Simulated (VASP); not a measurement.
Wanted: the native input for a VASP 6.6.1 run.

| Item | Value |
| --- | --- |
| Task | single point |
| Functional | PBEsol |
| Potentials or basis | VASP PAW PBE potentials, release 64 (Pd, Sc_sv) |
| Cutoff | 520 eV |
| k mesh | 5 × 5 × 5 |
| Occupations | fermi-dirac, width 0.1 eV |
| Spin | no spin polarisation |
| Dipole correction | no |
| Further INCAR settings | ALGO = Normal; EDIFF = 1e-07; NBANDS = 28 |

The structure of ScPd3 lies in POSCAR:

```
ScPd3
1.0
    4.0374260000      0.0000000000      0.0000000000
    0.0000000000      4.0374260000      0.0000000000
    0.0000000000      0.0000000000      4.0374260000
Pd Sc
3 1
Direct
    0.0000000000      0.5000000000      0.5000000000
    0.5000000000      0.0000000000      0.5000000000
    0.5000000000      0.5000000000      0.0000000000
    0.0000000000      0.0000000000      0.0000000000
```

The cell was built by a generator and needn't be a form met in nature.

One way to write it, as run:

INCAR

```
ALGO = Normal ; EDIFF = 1E-7
ENCUT = 520 ; GGA = PS
ISIF = 2 ; ISMEAR = -1
LASPH = T ; LCHARG = F
LREAL = F ; LWAVE = F
NBANDS = 28 ; NELM = 100
PREC = Accurate ; SIGMA = 0.1
```

KPOINTS

```
k-points
0
Gamma
  5 5 5
```

Potentials or basis: VASP PAW PBE potentials, release 64 (Pd, Sc_sv).

Command:

```bash
$ cat potpaw_PBE.64/Pd/POTCAR potpaw_PBE.64/Sc_sv/POTCAR > POTCAR
$ mpirun -np 1 vasp_std > vasp.out
```

It gave:

```yaml
Pressure: -10.3 GPa
Band_gap_on_the_k_mesh: none (metal or under the smearing width)
```

Caveat: the PAW data sets were made with another functional, which shifts forces and pressure a little.

It took 24 s on 1 thread of Intel(R) Xeon(R) Platinum 8259CL CPU @ 2.50GHz (Skylake/Cascade Lake), on a shared host, peak memory 0.17 GiB.
